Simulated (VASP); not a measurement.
OSZICAR of a VASP run on MnSb (NiAs type):

OSZICAR:
```
       N       E                     dE             d eps       ncg     rms          rms(c)
DAV:   1     0.260081698264E+03    0.26008E+03   -0.19775E+04  3504   0.142E+03
DAV:   2    -0.709900181548E+02   -0.33107E+03   -0.31995E+03  3212   0.389E+02
DAV:   3    -0.885863657817E+02   -0.17596E+02   -0.17160E+02  3688   0.983E+01
DAV:   4    -0.889809277608E+02   -0.39456E+00   -0.39334E+00  3512   0.141E+01
DAV:   5    -0.889892484330E+02   -0.83207E-02   -0.83176E-02  3608   0.241E+00    0.146E+01
DAV:   6    -0.854963579957E+02    0.34929E+01   -0.31215E+01  3386   0.626E+01    0.183E+01
DAV:   7    -0.822744467562E+02    0.32219E+01   -0.60320E+00  3270   0.301E+01    0.614E+00
DAV:   8    -0.818482975789E+02    0.42615E+00   -0.84660E-01  3314   0.661E+00    0.383E+00
DAV:   9    -0.817277899038E+02    0.12051E+00   -0.37837E-01  3336   0.482E+00    0.180E+00
DAV:  10    -0.819355324864E+02   -0.20774E+00   -0.11423E-01  3232   0.287E+00    0.787E-01
DAV:  11    -0.819839361846E+02   -0.48404E-01   -0.28629E-02  3380   0.117E+00    0.287E-01
DAV:  12    -0.819917804158E+02   -0.78442E-02   -0.62989E-03  3284   0.544E-01    0.125E-01
DAV:  13    -0.819925342896E+02   -0.75387E-03   -0.72862E-04  3390   0.165E-01    0.731E-02
DAV:  14    -0.819926088062E+02   -0.74517E-04   -0.14915E-04  3260   0.927E-02    0.409E-02
DAV:  15    -0.819925984635E+02    0.10343E-04   -0.11461E-04  3192   0.748E-02    0.291E-02
DAV:  16    -0.819926282069E+02   -0.29743E-04   -0.60749E-06  3436   0.221E-02    0.199E-02
DAV:  17    -0.819926470890E+02   -0.18882E-04   -0.10727E-05  3216   0.246E-02    0.572E-03
DAV:  18    -0.819926670019E+02   -0.19913E-04   -0.24029E-06  2666   0.120E-02    0.165E-03
DAV:  19    -0.819926658576E+02    0.11443E-05   -0.18277E-07  1630   0.340E-03    0.777E-04
DAV:  20    -0.819926660260E+02   -0.16841E-06   -0.24253E-08  1616   0.117E-03
   1 F= -.81992666E+02 E0= -.81992300E+02  d E =-.819927E+02  mag=     7.3304
```

Q: Which electronic solver shows in the log?

A: It is blocked Davidson (ALGO = Normal, or the opening steps of other solvers). The INCAR had ALGO = Normal.

Q: How was spin treated?

A: Collinear spin (ISPIN = 2): the summary line carries one mag value, 7.33 μB in the cell.

Q: Can the final energy be trusted as converged?

A: The calculation finished and met its thresholds. It stopped with EDIFF = 1E-6, NELM = 100, NSW = 60 and EDIFFG = -0.02 after 1 ionic step (r2SCAN meta-GGA, plane waves, VASP's PBE PAW potentials (set 64)).

The compound is MnSb in the NiAs type structure. It was relaxed first. The start is the result of an earlier pass.
